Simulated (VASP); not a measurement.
# GeSI (I4/mmm) in VASP: single point with r2SCAN

Aim: the single point of GeSI with r2SCAN.

All numbers are computed with VASP 6.6.1; they aren't measurements. Logs are shortened: lines on timing, memory, paths and dates and some standing lists are left out, and cuts for length are marked.

**1. The cell of the first run**

It takes space group I4/mmm (No. 139, tetragonal). The conventional cell has a = 4.014 Å, b = 4.014 Å, c = 19.746 Å, α = 90.00°, β = 90.00°, γ = 90.00°. Ge (site symmetry mmm) has 4 Ge at 2.84 Å and 4 S at 3.43 Å and 4 I at 3.62 Å within 3.7 Å. Within 3.8 Å of I (site symmetry 4mm) lie 4 S at 2.85 Å and 4 Ge at 3.62 Å. S (site symmetry 4mm) has 4 I at 2.85 Å and 4 Ge at 3.43 Å within 3.8 Å.

**2. Single point, r2SCAN**

Contents of POSCAR:

```
GeSI
1.0
    0.0000000000      4.0141676077      0.0000000000
    4.0141676077      0.0000000000      0.0000000000
    2.0070838039      2.0070838039     -9.8729487054
Ge I S
2 2 2
Direct
    0.5000000000      0.0000000000      0.0000000000
    0.0000000000      0.5000000000      0.0000000000
    0.1528108126      0.1528108126      0.6943783747
    0.8471891874      0.8471891874      0.3056216253
    0.3592949302      0.3592949302      0.2814101396
    0.6407050698      0.6407050698      0.7185898604
```

Contents of INCAR.step1:

```
ALGO = Normal ; EDIFF = 1E-5
ENCUT = 550 ; GGA = PE
GGA_COMPAT = F ; ISMEAR = -1
LASPH = T ; LCHARG = F
LREAL = F ; LWAVE = T
NBANDS = 36 ; NELM = 120
PREC = Accurate ; SIGMA = 0.0519
```

Contents of INCAR.step2:

```
ALGO = Normal ; EDIFF = 1E-6
ENCUT = 550 ; GGA_COMPAT = F
ISIF = 2 ; ISMEAR = -1
ISTART = 1 ; LASPH = T
LCHARG = T ; LELF = T
LMIXTAU = T ; LREAL = F
LVHAR = T ; LWAVE = F
METAGGA = R2SCAN ; NBANDS = 36
NELM = 120 ; PREC = Accurate
SIGMA = 0.0519
```

Contents of KPOINTS:

```
k-points
0
Gamma
  5 5 5
```

Potentials or basis: VASP PAW PBE potentials, release 64 (Ge_d, I, S).

Run with:

```sh
$ cat potpaw_PBE.64/Ge_d/POTCAR potpaw_PBE.64/I/POTCAR potpaw_PBE.64/S/POTCAR > POTCAR
$ cp INCAR.step1 INCAR
$ mpirun -np 1 vasp_std > vasp.out
$ cp INCAR.step2 INCAR
$ mpirun -np 1 vasp_std > vasp.out
```

OUTCAR:

```text
EDIFF = 1E-6
   ENCUT = 550
   ISIF = 2
   ISMEAR = -1
   ISTART = 1
   LASPH = T
   LREAL = F
   METAGGA = R2SCAN
   NELM = 120
   PREC = Accurate

 ion  position               nearest neighbor table
   1  0.500  0.000  0.000-   2 2.84   2 2.84   2 2.84   2 2.84
   2  0.000  0.500  0.000-   1 2.84   1 2.84   1 2.84   1 2.84
   3  0.153  0.153  0.694-   6 2.85   6 2.85   6 2.85   6 2.85
   4  0.847  0.847  0.306-   5 2.85   5 2.85   5 2.85   5 2.85
   5  0.359  0.359  0.281-   4 2.85   4 2.85   4 2.85   4 2.85
   6  0.641  0.641  0.719-   3 2.85   3 2.85   3 2.85   3 2.85

  LATTYP: Found a body centered tetragonal cell.
 ALAT       =     4.0141676077
 C/A-ratio  =     4.9190515545

  Lattice vectors:

 A1 = (  -2.0070838039,   2.0070838038,   9.8729487054)
 A2 = (   2.0070838038,  -2.0070838039,   9.8729487054)
 A3 = (   2.0070838039,   2.0070838039,  -9.8729487054)

Analysis of symmetry for initial positions (statically):
=====================================================================
 Subroutine PRICEL returns:
 Original cell was already a primitive cell.

 Routine SETGRP: Setting up the symmetry group for a
 body centered tetragonal supercell.

 Subroutine GETGRP returns: Found 16 space group operations
 (whereof 16 operations were pure point group operations)
 out of a pool of 16 trial point group operations.

The static configuration has the point symmetry D_4h.

Analysis of symmetry for dynamics (positions and initial velocities):
=====================================================================
 Subroutine PRICEL returns:
 Original cell was already a primitive cell.

 Routine SETGRP: Setting up the symmetry group for a
 body centered tetragonal supercell.

 Subroutine GETGRP returns: Found 16 space group operations
 (whereof 16 operations were pure point group operations)
 out of a pool of 16 trial point group operations.

The dynamic configuration has the point symmetry D_4h.

 Subroutine INISYM returns: Found 16 space group operations
 (whereof 16 operations are pure point group operations),
 and found     1 'primitive' translations

----------------------------------------------------------------------------------------

                                     Primitive cell

  volume of cell :     159.0882

  direct lattice vectors                    reciprocal lattice vectors
     0.000000000  4.014167608  0.000000000     0.000000000  0.249117650  0.050643431
     4.014167608  0.000000000  0.000000000     0.249117650  0.000000000  0.050643431
     2.007083804  2.007083804 -9.872948705     0.000000000  0.000000000 -0.101286863

  length of vectors
     4.014167608  4.014167608 10.272871406     0.254213219  0.254213219  0.101286863

  position of ions in fractional coordinates (direct lattice)
     0.500000000  0.000000000  0.000000000
     0.000000000  0.500000000  0.000000000
     0.152810813  0.152810813  0.694378375
     0.847189187  0.847189187  0.305621625
     0.359294930  0.359294930  0.281410140
     0.640705070  0.640705070  0.718589860

  ion indices of the primitive-cell ions
   primitive index   ion index
                 1           1
                 2           2
                 3           3
                 4           4
                 5           5
                 6           6

----------------------------------------------------------------------------------------

 KPOINTS: k-points

Automatic generation of k-mesh.
 Grid dimensions read from file:
 generate k-points for:    5    5    5

 Generating k-lattice:

  Cartesian coordinates                     Fractional coordinates (reciprocal lattice)
     0.000000000  0.049823530  0.010128686     0.200000000  0.000000000 -0.000000000
     0.049823530  0.000000000  0.010128686     0.000000000  0.200000000 -0.000000000
     0.000000000  0.000000000 -0.020257373     0.000000000  0.000000000  0.200000000

  Length of vectors
     0.050842644  0.050842644  0.020257373

  Shift w.r.t. Gamma in fractional coordinates (k-lattice)
     0.000000000  0.000000000  0.000000000

 Subroutine IBZKPT returns following result:
 ===========================================

 Found     18 irreducible k-points:

 Following reciprocal coordinates:
            Coordinates               Weight
  0.000000  0.000000  0.000000      1.000000
  0.200000  0.000000  0.000000      8.000000
  0.400000  0.000000  0.000000      8.000000
  0.200000  0.200000  0.000000      8.000000
  0.400000  0.200000  0.000000     16.000000
 -0.400000  0.200000 -0.000000     16.000000
[... 10 lines left out ...]
  0.000000  0.000000  0.400000      2.000000
 -0.200000  0.000000  0.400000      4.000000
   k-points           NKPTS =     18   k-points in BZ     NKDIM =     18   number of bands    NBANDS=     36
   number of dos      NEDOS =    301   number of ions     NIONS =      6
   total plane-waves  NPLWV =  81920
   dimension x,y,z NGX =    32 NGY =   32 NGZ =   80
   dimension x,y,z NGXF=    64 NGYF=   64 NGZF=  160
   ions per type =               2   2   2
   NGX,Y,Z   is equivalent  to a cutoff of  13.25, 13.25, 12.95 a.u.
   NGXF,Y,Z  is equivalent  to a cutoff of  26.51, 26.51, 25.89 a.u.
 SYSTEM =  unknown system
   PREC   = accura    normal or accurate (medium, high low for compatibility)
   ISTART =      1    job   : 0-new  1-cont  2-samecut
   ICHARG =      0    charge: 1-file 2-atom 10-const
   ISPIN  =      1    spin polarized calculation?
   LNONCOLLINEAR =      F non collinear calculations
   LSORBIT =      F    spin-orbit coupling
   LASPH  =      T    aspherical Exc in radial PAW
   ENCUT  =  550.0 eV  40.42 Ry    6.36 a.u.   7.68  7.68 19.64*2*pi/ulx,y,z
   NELM   =    120;   NELMIN=  2; NELMDL=  0     # of ELM steps
   EDIFF  = 0.1E-05   stopping-criterion for ELM
   LREAL  =      F    real-space projection
   EDIFFG = 0.1E-04   stopping-criterion for IOM
   NSW    =      0    number of steps for IOM
   IBRION =     -1    ionic relax: 0-MD 1-quasi-New 2-CG
   NFREE  =      0    steps in history (QN), initial steepest desc. (CG)
   ISIF   =      2    stress and relaxation
   ISYM   =      2    0-nonsym 1-usesym 2-fastsym
   POTIM  = 0.5000    time-step for ionic-motion
   TEBEG  =    0.0;   TEEND  =   0.0 temperature during run
   PSTRESS=    0.0 pullay stress
   NELECT =      54.0000    total number of electrons
   NUPDOWN=      -1.0000    fix difference up-down
   EMIN   =  10.00;   EMAX   =-10.00  energy-range for DOS
   EFERMI =   0.00;   METHOD = LEGACY
   ISMEAR =    -1;   SIGMA  =   0.05  broadening in eV -4-tet -1-fermi 0-gaus
   EFERMI_NEDOS =   21; number of points for ismear=-14 and -15
   IALGO  =     38    algorithm
   IMIX   =      4    mixing-type and parameters
     AMIX     =   0.40;   BMIX     =  1.00
     AMIX_MAG =   1.60;   BMIX_MAG =  1.00
  volume/ion in A,a.u.               =      26.51       178.93
  Fermi-wavevector in a.u.,A,eV,Ry     =   1.141984  2.158037 17.743740  1.304128
  Thomas-Fermi vector in A             =   2.278683
   LORBIT       =      0    0 simple, 1 ext, 2 COOP (PROOUT), +10 PAW based schemes
   METAGGA = R2SCAN    functional components
   LHFCALC =     F    Hartree Fock is set to
   AEXX    =    0.0000 exact exchange contribution
   IVDW    =     0    specifies the selected vdW correction
   LEPSILON=     F    determine dielectric tensor
   LRPA    =     F    only Hartree local field effects (RPA)
 non-spin polarized calculation
  energy-cutoff  :      550.00
  volume of cell :      159.09
 maximum number of plane-waves:      4689
   NGX = 15   NGY = 15   NGZ = 39

 number of electron      54.0000035 magnetization

 Free energy of the ion-electron system (eV)
  ---------------------------------------------------
  ext. energy  EPLUGINS =         0.00000000
  ---------------------------------------------------
  free energy    TOTEN  =       -88.92378578 eV

  energy without entropy =      -88.90230774  energy(sigma->0) =      -88.91304676

 E-fermi :   4.9266     XC(G=0):  -9.9758

 val. band max:        4.8786433580   @ k =  -0.2000   0.0000   0.4000
 cond. band min:       4.9389310221   @ k =  -0.2000   0.0000   0.4000
 fundamental gap:      0.0602876641
 Fermi energy:         4.9266261094

 k-point     1 :       0.0000    0.0000    0.0000
  band No.  band energies     occupation
      1     -21.0074      2.00000
      2     -20.9287      2.00000
      3     -20.9287      2.00000
      4     -20.9265      2.00000
      5     -20.8834      2.00000
      6     -20.8834      2.00000
[... 28 lines left out ...]
     35      10.2806      0.00000
     36      11.0417      0.00000

 k-point     2 :       0.2000    0.0000    0.0000
  band No.  band energies     occupation
      1     -20.9989      2.00000
      2     -20.9335      2.00000
      3     -20.9250      2.00000
      4     -20.9244      2.00000
      5     -20.8882      2.00000
      6     -20.8877      2.00000
[... 28 lines left out ...]
     35      10.2320      0.00000
     36      10.3720      0.00000

 k-point     3 :       0.4000    0.0000    0.0000
  band No.  band energies     occupation
      1     -20.9776      2.00000
      2     -20.9526      2.00000
      3     -20.9147      2.00000
      4     -20.9133      2.00000
      5     -20.9002      2.00000
      6     -20.8987      2.00000
[... 28 lines left out ...]
     35      11.5785      0.00000
     36      11.8008      0.00000
[... 508 lines left out ...]
 k-point    17 :       0.0000    0.0000    0.4000
  band No.  band energies     occupation
      1     -21.0074      2.00000
      2     -20.9287      2.00000
      3     -20.9287      2.00000
      4     -20.9265      2.00000
      5     -20.8834      2.00000
      6     -20.8834      2.00000
[... 28 lines left out ...]
     35      10.5880      0.00000
     36      11.8036      0.00000

 k-point    18 :      -0.2000    0.0000    0.4000
  band No.  band energies     occupation
      1     -20.9989      2.00000
      2     -20.9335      2.00000
      3     -20.9250      2.00000
      4     -20.9244      2.00000
      5     -20.8882      2.00000
      6     -20.8877      2.00000
[... 28 lines left out ...]
     35      10.3427      0.00000
     36      10.6783      0.00000

------------------------ aborting loop because EDIFF is reached ----------------------------------------

  FORCE on cell =-STRESS in cart. coord.  units (eV):
  Direction    XX          YY          ZZ          XY          YZ          ZX
  --------------------------------------------------------------------------------------
  -------------------------------------------------------------------------------------
  Total       -0.1075334     -0.1075334     -0.0393104      0.0000000      0.0000000      0.0000000
  in kB       -1.0829692     -1.0829692     -0.3958952      0.0000000      0.0000000      0.0000000
  external PRESSURE =      -0.8539445 kB  Pullay stress =       0.0000000 kB

 VOLUME and BASIS-vectors are now :
 -----------------------------------------------------------------------------
  energy-cutoff  :      550.00
  volume of cell :      159.09
      direct lattice vectors                 reciprocal lattice vectors
     0.000000000  4.014167608  0.000000000     0.000000000  0.249117650  0.050643431
     4.014167608  0.000000000  0.000000000     0.249117650  0.000000000  0.050643431
     2.007083804  2.007083804 -9.872948705     0.000000000  0.000000000 -0.101286863

 POSITION                                       TOTAL-FORCE (eV/Angst)
 -----------------------------------------------------------------------------------
      0.00000      2.00708      0.00000         0.000000      0.000000      0.000000
      2.00708      0.00000      0.00000         0.000000      0.000000      0.000000
      2.00708      2.00708     -6.85556         0.000000      0.000000     -0.004110
      4.01417      4.01417     -3.01739        -0.000000     -0.000000      0.004110
      2.00708      2.00708     -2.77835         0.000000      0.000000     -0.002110
      4.01417      4.01417     -7.09460        -0.000000     -0.000000      0.002110
 -----------------------------------------------------------------------------------
    total drift:                                0.000000     -0.000000      0.000000

  FREE ENERGIE OF THE ION-ELECTRON SYSTEM (eV)
  ---------------------------------------------------
  free  energy   TOTEN  =       -88.9237857818 eV

  energy  without entropy=      -88.9023077438  energy(sigma->0) =      -88.91304676
```

Wall time 4.7 min (1 thread of Intel Xeon 8481C, shared host); peak memory 0.36 GiB.

What came out:

- Free energy: -88.9238 eV
- Pressure: -0.1 GPa
- Largest force: 0.004 eV/Å
- Band gap on the k mesh: zero (bands 27 and 28 overlap by 1.83 eV)

Forces on the atoms (eV/Å):
```
Ge   0.000  0.000  0.000
Ge   0.000  0.000  0.000
I    0.000  0.000 -0.004
I    0.000  0.000  0.004
S    0.000  0.000 -0.002
S    0.000  0.000  0.002
```

Caveat: the PAW data sets were made with another functional, which shifts forces and pressure a little; spin-orbit coupling is left out, which moves the levels of the heavy elements.

The gap in the log of VASP goes by the Fermi energy; the results here count the filled bands.